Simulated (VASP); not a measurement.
SnO (litharge) is relaxed at rising pressure, each step from the one before. Symmetry mostly holds the structure type, and other phases were not tried. The mesh follows the cell, and a change of mesh leaves a small step in the series.

Consider the following.

SnO has the tetragonal space group P4/nmm, origin choice 1 (No. 129), Pearson symbol tP4. Conventional cell: a = b = 3.805 Å, c = 4.727 Å, α = β = γ = 90.00°. Sn on 2c sees 4 O at 2.226 Å. O on 2a is coordinated by 4 Sn at 2.226 Å (tetrahedral). (Neighbours: up to the widest gap in distance over summed covalent radii, below 1.35, at either atom; cation-cation and far metal-metal contacts left out.)

These are PBEsol GGA, VASP's PBE PAW potentials (set 64) (plane waves; VASP) values and carry that method's errors. Numerical set-up: 620 eV cut-off, 8×8×7 Γ-centred mesh, first-order Methfessel-Paxton smearing of 0.10 eV, potentials Sn_d O.

Without a dispersion term in the relaxation, distances and binding between the weakly bound layers, chains or molecules are unreliable, and so is what depends on them. Unless said otherwise, spin-orbit coupling is left out, though it shifts the bands of the heavy elements here.

| P (GPa) | V (Å³/atom) | H − H(0) (eV/atom) | space group | gap on the mesh (eV) | k-mesh |
|---|---|---|---|---|---|
| 0 | 17.11 | 0.000 | P4/nmm | 0.00 | 8×8×7 |
| 5 | (withheld) | (withheld) | P4/nmm | 0.00 | 8×8×7 |
| 10 | 14.61 | 0.979 | P4/nmm | 0.00 | 8×8×7 |
| 20 | (withheld) | (withheld) | P4/nmm | 0.00 | 9×9×8 |
| 30 | 12.71 | 2.669 | P4/nmm | 0.00 | 9×9×8 |
| 45 | 11.91 | 3.821 | P4/nmm | 0.00 | 9×9×8 |

Q: What belongs in the gaps?

A: 
- 5, V (Å³/atom): 15.48
- 5, H − H(0) (eV/atom): 0.508
- 20, V (Å³/atom): 13.47
- 20, H − H(0) (eV/atom): 1.852

Pressures at which the relaxation failed are left out.

The compound is SnO in the litharge structure.
